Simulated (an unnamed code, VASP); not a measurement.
## One calculation of SiAs3, two programs

```
Si As
1.0
    -2.98103    2.98103    2.98103
     2.98103   -2.98103    2.98103
     2.98103    2.98103   -2.98103
Si As
1 3
Cartesian
  0.0000 0.0000 0.0000
  2.9810 0.0000 0.0000
  0.0000 2.9810 0.0000
  0.0000 0.0000 2.9810
```

Alike in both runs: task relaxation of cell and atoms; functional PBE; k mesh 4 × 4 × 4; occupations gaussian, width 0.1 eV; no spin polarisation.

|  | VASP | unnamed code |
| --- | --- | --- |
| version | VASP 6.6.1 | unnamed code |
| potentials or method | VASP PAW PBE potentials, release 64 (Si, As) | scalar-relativistic, plane waves, PAW |
| plane-wave cutoff (eV) | 600 | 420 |
| valence electrons in the cell | 19 | 49 |

|  | VASP | unnamed code | unnamed code less VASP |
| --- | --- | --- | --- |
| gap on the k mesh at the Fermi level, each at its own relaxed structure (eV) | none | none | - |
| relaxed volume (Å³/atom) | 19.07 | 18.96 | -0.103 |
| relaxed cell length with the largest relative difference (Å) | 4.627 | 4.619 | -0.0083 |
| energy change over the relaxation (meV/atom) | -420 | -423 | -2.7 |

A gap of «none» marks a metal or a gap that the smearing closes. The two sets of potentials don't hold the same shells in valence.

Caveats: the k mesh is coarse (spacing up to 0.37 Å⁻¹), so the values aren't converged; the volume moved by over 15 % (VASP).

Cost of the runs:

- unnamed code: 16 s of wall time on 1 thread of an Intel Xeon at 2.5 GHz (Skylake/Cascade Lake), started by `dft run input.yaml --threads 1 --pin off --max-ram 2560MiB --backend cpu --events-out ev --progress --plain --runs-dir out`.

Each time is that of a single run on a shared host, so it is rough. The unnamed code's time covers its whole relaxation, of 6 steps. The unnamed code was a development build.
